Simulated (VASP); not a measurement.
A cell of Y (hcp) near equilibrium:

```
Y
1.0
    1.82839    -3.16686     0.00000
    1.82839     3.16686     0.00000
    0.00000     0.00000     5.64381
Y
2
Direct
  0.33333   0.66667   0.25000
  0.66667   0.33333   0.75000
```

Computed with PBE GGA, VASP's PBE PAW potentials (set 64) (plane waves; VASP).

| run | ΔE (meV/atom) | σxx | σyy | σzz | largest shear component, with its sign (GPa) | largest force (eV/Å) |
|---|---|---|---|---|---|---|
| as it is | 0.0 | 0.02 | 0.02 | 0.02 | 0.00 | 0.000 |
| after one change | 0.2 | 0.11 | -0.08 | 0.02 | 0.00 | 0.035 |
Stress is in GPa, positive when the cell is compressed.

Question: Which change was made?
A. uniaxial strain of +3.0 % along y
B. atom 1 (Y) moved by -0.200 Å along y
C. atom 2 (Y) moved by -0.025 Å along y
D. uniaxial strain of +1.5 % along y

Answer: C, atom 2 (Y) moved by -0.025 Å along y

The crystal is elemental yttrium in the hcp structure.
